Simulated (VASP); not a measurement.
# IrRu (P4/mmm) in VASP: further runs

The runs below take IrRu through single point, with PBE.

All numbers are computed with VASP 6.6.1; they aren't measurements. Logs are shortened: lines on timing, memory, paths and dates and some standing lists are left out, and cuts for length are marked.

### Step 1. The cell of the first run

Symmetry: P4/mmm, No. 123, tetragonal system. The conventional cell has a = 2.701 Å, b = 2.701 Å, c = 3.820 Å, α = 90.00°, β = 90.00°, γ = 90.00°. Within 3.6 Å of Ru (site symmetry 4/mmm) lie 8 Ir at 2.70 Å and 4 Ru at 2.70 Å. Within 3.6 Å of Ir (site symmetry 4/mmm) lie 8 Ru at 2.70 Å and 4 Ir at 2.70 Å.

### Step 2. Single point, PBE (13.94 Å³/atom)

Contents of INCAR:

```
ALGO = Normal
EDIFF = 1E-6
ENCUT = 500
GGA = PE
GGA_COMPAT = F
ISIF = 2
ISMEAR = -1
LASPH = T
LCHARG = T
LELF = T
LREAL = F
LVHAR = T
LWAVE = F
NBANDS = 18
NELM = 120
PREC = Accurate
SIGMA = 0.05
```

Contents of KPOINTS:

```
k-points
0
Gamma
  10 10 7
```

Contents of POSCAR:

```
IrRu
1.0
    2.7013911721      0.0000000000      0.0000000000
    0.0000000000      2.7013911721      0.0000000000
    0.0000000000      0.0000000000      3.8201276149
Ru Ir
1 1
Direct
    0.0000000000      0.0000000000      0.0000000000
    0.5000000000      0.5000000000      0.5000000000
```

Potentials or basis: VASP PAW PBE potentials, release 64 (Ru_pv, Ir).

Command:

```bash
$ cat potpaw_PBE.64/Ru_pv/POTCAR potpaw_PBE.64/Ir/POTCAR > POTCAR
$ mpirun -np 1 vasp_std > vasp.out
```

OUTCAR:

```text
EDIFF = 1E-6
   ENCUT = 500
   GGA = PE
   ISIF = 2
   ISMEAR = -1
   LASPH = T
   LREAL = F
   NELM = 120
   PREC = Accurate

 ion  position               nearest neighbor table
   1  0.000  0.000  0.000-   2 2.70   2 2.70   2 2.70   2 2.70   2 2.70   2 2.70   2 2.70   2 2.70

   2  0.500  0.500  0.500-   1 2.70   1 2.70   1 2.70   1 2.70   1 2.70   1 2.70   1 2.70   1 2.70

  LATTYP: Found a simple tetragonal cell.
 ALAT       =     2.7013911721
 C/A-ratio  =     1.4141334489

  Lattice vectors:

 A1 = (   2.7013911721,   0.0000000000,   0.0000000000)
 A2 = (   0.0000000000,   2.7013911721,   0.0000000000)
 A3 = (   0.0000000000,   0.0000000000,   3.8201276149)

Analysis of symmetry for initial positions (statically):
=====================================================================
 Subroutine PRICEL returns:
 Original cell was already a primitive cell.

 Routine SETGRP: Setting up the symmetry group for a
 simple tetragonal supercell.

 Subroutine GETGRP returns: Found 16 space group operations
 (whereof 16 operations were pure point group operations)
 out of a pool of 16 trial point group operations.

The static configuration has the point symmetry D_4h.

Analysis of symmetry for dynamics (positions and initial velocities):
=====================================================================
 Subroutine PRICEL returns:
 Original cell was already a primitive cell.

 Routine SETGRP: Setting up the symmetry group for a
 simple tetragonal supercell.

 Subroutine GETGRP returns: Found 16 space group operations
 (whereof 16 operations were pure point group operations)
 out of a pool of 16 trial point group operations.

The dynamic configuration has the point symmetry D_4h.

 Subroutine INISYM returns: Found 16 space group operations
 (whereof 16 operations are pure point group operations),
 and found     1 'primitive' translations

----------------------------------------------------------------------------------------

                                     Primitive cell

  volume of cell :      27.8774

  direct lattice vectors                    reciprocal lattice vectors
     2.701391172  0.000000000  0.000000000     0.370179636  0.000000000  0.000000000
     0.000000000  2.701391172  0.000000000     0.000000000  0.370179636  0.000000000
     0.000000000  0.000000000  3.820127615     0.000000000  0.000000000  0.261771360

  length of vectors
     2.701391172  2.701391172  3.820127615     0.370179636  0.370179636  0.261771360

  position of ions in fractional coordinates (direct lattice)
     0.000000000  0.000000000  0.000000000
     0.500000000  0.500000000  0.500000000

  ion indices of the primitive-cell ions
   primitive index   ion index
                 1           1
                 2           2

----------------------------------------------------------------------------------------

 KPOINTS: k-points

Automatic generation of k-mesh.
 Grid dimensions read from file:
 generate k-points for:   10   10    7

 Generating k-lattice:

  Cartesian coordinates                     Fractional coordinates (reciprocal lattice)
     0.037017964  0.000000000  0.000000000     0.100000000  0.000000000  0.000000000
     0.000000000  0.037017964  0.000000000     0.000000000  0.100000000  0.000000000
     0.000000000  0.000000000  0.037395909     0.000000000  0.000000000  0.142857143

  Length of vectors
     0.037017964  0.037017964  0.037395909

  Shift w.r.t. Gamma in fractional coordinates (k-lattice)
     0.000000000  0.000000000  0.000000000

 Subroutine IBZKPT returns following result:
 ===========================================

 Found     84 irreducible k-points:

 Following reciprocal coordinates:
            Coordinates               Weight
  0.000000  0.000000  0.000000      1.000000
  0.100000  0.000000  0.000000      4.000000
  0.200000  0.000000  0.000000      4.000000
  0.300000  0.000000  0.000000      4.000000
  0.400000  0.000000  0.000000      4.000000
  0.500000  0.000000  0.000000      2.000000
[... 16 lines left out ...]
  0.100000  0.000000  0.142857      8.000000
  0.200000  0.000000  0.142857      8.000000
 [... further k-points ...]
   k-points           NKPTS =     84   k-points in BZ     NKDIM =     84   number of bands    NBANDS=     18
   number of dos      NEDOS =    301   number of ions     NIONS =      2
   total plane-waves  NPLWV =  11200
   dimension x,y,z NGX =    20 NGY =   20 NGZ =   28
   dimension x,y,z NGXF=    40 NGYF=   40 NGZF=   56
   ions per type =               1   1
   NGX,Y,Z   is equivalent  to a cutoff of  12.31, 12.31, 12.19 a.u.
   NGXF,Y,Z  is equivalent  to a cutoff of  24.62, 24.62, 24.37 a.u.
 SYSTEM =  unknown system
   PREC   = accura    normal or accurate (medium, high low for compatibility)
   ISTART =      0    job   : 0-new  1-cont  2-samecut
   ICHARG =      2    charge: 1-file 2-atom 10-const
   ISPIN  =      1    spin polarized calculation?
   LNONCOLLINEAR =      F non collinear calculations
   LSORBIT =      F    spin-orbit coupling
   LASPH  =      T    aspherical Exc in radial PAW
   ENCUT  =  500.0 eV  36.75 Ry    6.06 a.u.   4.93  4.93  6.96*2*pi/ulx,y,z
   NELM   =    120;   NELMIN=  2; NELMDL= -5     # of ELM steps
   EDIFF  = 0.1E-05   stopping-criterion for ELM
   LREAL  =      F    real-space projection
   EDIFFG = 0.1E-04   stopping-criterion for IOM
   NSW    =      0    number of steps for IOM
   IBRION =     -1    ionic relax: 0-MD 1-quasi-New 2-CG
   NFREE  =      0    steps in history (QN), initial steepest desc. (CG)
   ISIF   =      2    stress and relaxation
   ISYM   =      2    0-nonsym 1-usesym 2-fastsym
   POTIM  = 0.5000    time-step for ionic-motion
   TEBEG  =    0.0;   TEEND  =   0.0 temperature during run
   PSTRESS=    0.0 pullay stress
   NELECT =      23.0000    total number of electrons
   NUPDOWN=      -1.0000    fix difference up-down
   EMIN   =  10.00;   EMAX   =-10.00  energy-range for DOS
   EFERMI =   0.00;   METHOD = LEGACY
   ISMEAR =    -1;   SIGMA  =   0.05  broadening in eV -4-tet -1-fermi 0-gaus
   EFERMI_NEDOS =   21; number of points for ismear=-14 and -15
   IALGO  =     38    algorithm
   IMIX   =      4    mixing-type and parameters
     AMIX     =   0.40;   BMIX     =  1.00
     AMIX_MAG =   1.60;   BMIX_MAG =  1.00
  volume/ion in A,a.u.               =      13.94        94.06
  Fermi-wavevector in a.u.,A,eV,Ry     =   1.535441  2.901563 32.076816  2.357579
  Thomas-Fermi vector in A             =   2.642229
   LORBIT       =      0    0 simple, 1 ext, 2 COOP (PROOUT), +10 PAW based schemes
   GGA     = PE    functional components
   LHFCALC =     F    Hartree Fock is set to
   AEXX    =    0.0000 exact exchange contribution
   IVDW    =     0    specifies the selected vdW correction
   LEPSILON=     F    determine dielectric tensor
   LRPA    =     F    only Hartree local field effects (RPA)
 non-spin polarized calculation
  energy-cutoff  :      500.00
  volume of cell :       27.88
 maximum number of plane-waves:       726
 NGX is ok and might be reduce to    20
   NGX =  9   NGY =  9   NGZ = 13

 number of electron      23.0000008 magnetization

 Free energy of the ion-electron system (eV)
  ---------------------------------------------------
  ext. energy  EPLUGINS =         0.00000000
  ---------------------------------------------------
  free energy    TOTEN  =       -18.15214248 eV

  energy without entropy =      -18.13816277  energy(sigma->0) =      -18.14515262

 E-fermi :  11.3648     XC(G=0): -14.0210

 val. band max:       11.3553938594   @ k =   0.4000   0.3000   0.0000
 cond. band min:      11.3668104550   @ k =   0.0000   0.0000   0.4286
 fundamental gap:      0.0114165956
 Fermi energy:        11.3647674026

 k-point     1 :       0.0000    0.0000    0.0000
  band No.  band energies     occupation
      1     -31.6791      2.00000
      2     -31.3566      2.00000
      3     -31.3566      2.00000
      4       1.7667      2.00000
      5       4.4126      2.00000
      6       4.7684      2.00000
[... 10 lines left out ...]
     17      23.7316      0.00000
     18      24.0004      0.00000

 k-point     2 :       0.1000    0.0000    0.0000
  band No.  band energies     occupation
      1     -31.6750      2.00000
      2     -31.4088      2.00000
      3     -31.3524      2.00000
      4       2.0591      2.00000
      5       4.6061      2.00000
      6       4.9871      2.00000
[... 10 lines left out ...]
     17      22.3934      0.00000
     18      24.2784      0.00000

 k-point     3 :       0.2000    0.0000    0.0000
  band No.  band energies     occupation
      1     -31.6641      2.00000
      2     -31.5441      2.00000
      3     -31.3414      2.00000
      4       2.8645      2.00000
      5       5.0412      2.00000
      6       5.6850      2.00000
[... 10 lines left out ...]
     17      21.8727      0.00000
     18      24.0025      0.00000

 k-point     4 :       0.3000    0.0000    0.0000
  band No.  band energies     occupation
      1     -31.7084      2.00000
      2     -31.6507      2.00000
      3     -31.3278      2.00000
      4       3.9734      2.00000
      5       5.6393      2.00000
      6       6.6060      2.00000
[... 10 lines left out ...]
     17      21.8721      0.00000
     18      23.5118      0.00000

 k-point     5 :       0.4000    0.0000    0.0000
  band No.  band energies     occupation
      1     -31.8391      2.00000
      2     -31.6398      2.00000
      3     -31.3167      2.00000
      4       5.0364      2.00000
      5       6.3677      2.00000
      6       6.9340      2.00000
[... 10 lines left out ...]
     17      23.3740      0.00000
     18      23.5713      0.00000

 k-point     6 :       0.5000    0.0000    0.0000
  band No.  band energies     occupation
      1     -31.8886      2.00000
      2     -31.6356      2.00000
      3     -31.3125      2.00000
      4       5.5198      2.00000
      5       6.8621      2.00000
      6       6.9221      2.00000
[... 10 lines left out ...]
     17      23.9705      0.00000
     18      24.6307      0.00000

 k-point     7 :       0.1000    0.1000    0.0000
  band No.  band energies     occupation
      1     -31.6707      2.00000
      2     -31.4070      2.00000
      3     -31.4017      2.00000
      4       2.3478      2.00000
      5       4.8207      2.00000
      6       5.1756      2.00000
[... 10 lines left out ...]
     17      22.4483      0.00000
     18      23.6414      0.00000

 k-point     8 :       0.2000    0.1000    0.0000
  band No.  band energies     occupation
      1     -31.6594      2.00000
      2     -31.5391      2.00000
      3     -31.3925      2.00000
      4       3.1366      2.00000
      5       5.2699      2.00000
      6       5.8216      2.00000
[... 10 lines left out ...]
     17      21.8732      0.00000
     18      23.6650      0.00000
[... 229 lines left out ...]
     17      22.1453      0.00000
     18      23.5663      0.00000

 k-point    20 :       0.5000    0.4000    0.0000
  band No.  band energies     occupation
      1     -31.8239      2.00000
      2     -31.7701      2.00000
      3     -31.5812      2.00000
      4       4.3694      2.00000
      5       4.6518      2.00000
      6       4.9938      2.00000
[... 10 lines left out ...]
     17      22.5875      0.00000
     18      23.9222      0.00000

 k-point    21 :       0.5000    0.5000    0.0000
  band No.  band energies     occupation
      1     -31.8170      2.00000
      2     -31.8170      2.00000
      3     -31.5754      2.00000
      4       4.1702      2.00000
      5       4.4807      2.00000
      6       4.8454      2.00000
[... 10 lines left out ...]
     17      22.1065      0.00000
     18      23.6716      0.00000

 k-point    22 :       0.0000    0.0000    0.1429
  band No.  band energies     occupation
      1     -31.6842      2.00000
      2     -31.3570      2.00000
      3     -31.3570      2.00000
      4       2.0406      2.00000
      5       4.5823      2.00000
      6       4.8874      2.00000
[... 10 lines left out ...]
     17      24.7269      0.00000
     18      24.7269      0.00000

 k-point    23 :       0.1000    0.0000    0.1429
  band No.  band energies     occupation
      1     -31.6796      2.00000
      2     -31.4090      2.00000
      3     -31.3528      2.00000
      4       2.3193      2.00000
      5       4.7717      2.00000
      6       5.1048      2.00000
[... 10 lines left out ...]
     17      23.2246      0.00000
     18      25.3250      0.00000

 k-point    24 :       0.2000    0.0000    0.1429
  band No.  band energies     occupation
      1     -31.6675      2.00000
      2     -31.5435      2.00000
      3     -31.3416      2.00000
      4       3.0622      2.00000
      5       5.1678      2.00000
      6       5.8137      2.00000
[... 10 lines left out ...]
     17      21.8735      0.00000
     18      25.4319      0.00000

 [... further k-points ...]

------------------------ aborting loop because EDIFF is reached ----------------------------------------

  FORCE on cell =-STRESS in cart. coord.  units (eV):
  Direction    XX          YY          ZZ          XY          YZ          ZX
  --------------------------------------------------------------------------------------
  -------------------------------------------------------------------------------------
  Total        0.7124967      0.7124967      1.0214705      0.0000000     -0.0000000     -0.0000000
  in kB       40.9487453     40.9487453     58.7061468      0.0000000     -0.0000000     -0.0000000
  external PRESSURE =      46.8678791 kB  Pullay stress =       0.0000000 kB

 VOLUME and BASIS-vectors are now :
 -----------------------------------------------------------------------------
  energy-cutoff  :      500.00
  volume of cell :       27.88
      direct lattice vectors                 reciprocal lattice vectors
     2.701391172  0.000000000  0.000000000     0.370179636  0.000000000  0.000000000
     0.000000000  2.701391172  0.000000000     0.000000000  0.370179636  0.000000000
     0.000000000  0.000000000  3.820127615     0.000000000  0.000000000  0.261771360

 POSITION                                       TOTAL-FORCE (eV/Angst)
 -----------------------------------------------------------------------------------
      0.00000      0.00000      0.00000         0.000000      0.000000      0.000000
      1.35070      1.35070      1.91006         0.000000      0.000000      0.000000
 -----------------------------------------------------------------------------------
    total drift:                               -0.000000      0.000000      0.000000

  FREE ENERGIE OF THE ION-ELECTRON SYSTEM (eV)
  ---------------------------------------------------
  free  energy   TOTEN  =       -18.1521424781 eV

  energy  without entropy=      -18.1381627681  energy(sigma->0) =      -18.14515262
```

Run time: 13 s. Hardware: 1 thread of Intel Xeon 6975P-C (Granite Rapids), shared host; peak memory 0.16 GiB.

Results:

- Free energy: -18.1521 eV
- Pressure: 4.7 GPa
- Band gap on the k mesh: zero (an odd number of electrons rules out a gap without spin polarisation)

Levels at points of the mesh, in eV from the Fermi level:
```
           k point  band 8  band 9  band 10  band 11  band 12  band 13  band 14  band 15  band 16  band 17
(0.00, 0.00, 0.00)   -3.15   -3.03    -0.61    -0.55     1.37     1.93     1.93     2.74    10.51    12.37
(0.50, 0.00, 0.00)   -3.81   -3.46    -2.13    -1.39    -1.02    -0.46     3.39     3.74    10.51    12.61
(0.50, 0.50, 0.00)    1.30    1.41     1.82     1.93     1.93     2.04     2.72     2.72    10.51    10.74
```

Caveat: the cell stands under pressure; spin-orbit coupling is left out, which moves the levels of the heavy elements.

### Step 3. Single point, PBE (14.24 Å³/atom)

This run uses another cell than the first one, of 14.24 Å³/atom.

Contents of INCAR:

```
SYSTEM = IrRu
PREC = Accurate ; ENCUT = 500
EDIFF = 1E-6 ; ISMEAR = -1
SIGMA = 0.05 ; LREAL = .FALSE.
LASPH = .TRUE. ; NELM = 120
ALGO = Normal ; ISIF = 2
LWAVE = .FALSE. ; LCHARG = .FALSE.
GGA = PE ; NBANDS = 18
GGA_COMPAT = .FALSE.
```

Contents of KPOINTS:

```
Automatic mesh
0
G
  10 10 7
  0 0 0
```

Contents of POSCAR:

```
IrRu
1.0
    2.7204156804      0.0000000000      0.0000000000
    0.0000000000      2.7204156804      0.0000000000
    0.0000000000      0.0000000000      3.8470308084
Ru Ir
1 1
Direct
    0.0000000000      0.0000000000      0.0000000000
    0.5000000000      0.5000000000      0.5000000000
```

Potentials or basis: VASP PAW PBE potentials, release 64 (Ru_pv, Ir).

Command:

```bash
$ cat potpaw_PBE.64/Ru_pv/POTCAR potpaw_PBE.64/Ir/POTCAR > POTCAR
$ mpirun -np 1 vasp_std > vasp.out
```

It took 12 s on 1 thread of Intel Xeon 6975P-C (Granite Rapids), shared host; peak memory 0.16 GiB.

The run converged. Its results:

```yaml
Free_energy: -18.1564 eV
Pressure: -2.4 GPa
Band_gap_on_the_k_mesh: zero (an odd number of electrons rules out a gap without spin polarisation)
```

Stress tensor (GPa, compression positive):
```
-3.00  0.00  0.00
 0.00 -3.00  0.00
 0.00  0.00 -1.26
```

Levels at points of the mesh, in eV from the Fermi level:
```csv
k point,band 9,band 10,band 11,band 12,band 13,band 14,band 15,band 16
"(0.00, 0.00, 0.00)",-2.94,-0.59,-0.54,1.32,1.86,1.86,2.71,10.53
"(0.50, 0.00, 0.00)",-3.35,-2.06,-1.34,-0.99,-0.45,3.28,3.63,10.53
"(0.50, 0.50, 0.00)",1.36,1.75,1.86,1.86,1.96,2.69,2.69,10.44
```

Caveat: spin-orbit coupling is left out, which moves the levels of the heavy elements.

### Step 4. Single point, PBE (14.53 Å³/atom)

This run uses another cell than the first one, of 14.53 Å³/atom.

Contents of INCAR:

```
SYSTEM = IrRu
  PREC = Accurate
  ENCUT = 500
  EDIFF = 1E-6
  ISMEAR = -1
  SIGMA = 0.05
  LREAL = .FALSE.
  LASPH = .TRUE.
  NELM = 120
  ALGO = Normal
  ISIF = 2
  LWAVE = .FALSE.
  LCHARG = .FALSE.
  GGA = PE
  NBANDS = 18
  GGA_COMPAT = .FALSE.
```

KPOINTS is that of step 3.

Contents of POSCAR:

```
IrRu
1.0
    2.7391777607      0.0000000000      0.0000000000
    0.0000000000      2.7391777607      0.0000000000
    0.0000000000      0.0000000000      3.8735628938
Ru Ir
1 1
Direct
    0.0000000000      0.0000000000      0.0000000000
    0.5000000000      0.5000000000      0.5000000000
```

Command:

```bash
$ cat potpaw_PBE.64/Ru_pv/POTCAR potpaw_PBE.64/Ir/POTCAR > POTCAR
$ mpirun -np 1 vasp_std > vasp.out
```

Run time: 13 s. Hardware: 1 thread of Intel Xeon 6975P-C (Granite Rapids), shared host; peak memory 0.16 GiB.

The run converged. Its results:

```yaml
Free_energy: -18.1359 eV
Pressure: -8.7 GPa
Band_gap_on_the_k_mesh: zero (an odd number of electrons rules out a gap without spin polarisation)
```

Stress tensor (GPa, compression positive):
```
-9.24  0.00  0.00
 0.00 -9.24  0.00
 0.00  0.00 -7.54
```

Levels at points of the mesh, in eV from the Fermi level:
| k point | band 10 | band 11 | band 12 | band 13 | band 14 | band 15 |
| --- | --- | --- | --- | --- | --- | --- |
| (0.00, 0.00, 0.00) | -0.58 | -0.53 | 1.27 | 1.79 | 1.79 | 2.67 |
| (0.50, 0.00, 0.00) | -2.00 | -1.29 | -0.96 | -0.43 | 3.17 | 3.53 |
| (0.50, 0.50, 0.00) | 1.68 | 1.79 | 1.79 | 1.90 | 2.66 | 2.66 |

Caveat: the cell stands under tension; spin-orbit coupling is left out, which moves the levels of the heavy elements.

### Step 5. The runs side by side

```tsv
cell	gap on the mesh (eV)	pressure (GPa)
a = 2.701, b = 2.701, c = 3.820 Å, 2 atoms	none	4.7
a = 2.720, b = 2.720, c = 3.847 Å, 2 atoms	none	-2.4
a = 2.739, b = 2.739, c = 3.874 Å, 2 atoms	none	-8.7
```

Alike in all rows: task single point; level PBE; potentials or basis VASP PAW PBE potentials, release 64 (Ru_pv, Ir); no spin polarisation; k mesh 10 × 10 × 7; cutoff (eV) 500; smearing fermi-dirac 0.05 eV.

Caveats: spin-orbit coupling is left out, which moves the levels of the heavy elements; the cell stands under pressure (at least some runs); the cell stands under tension (at least some runs).

Absolute energies hang on the potentials; compare differences alone.
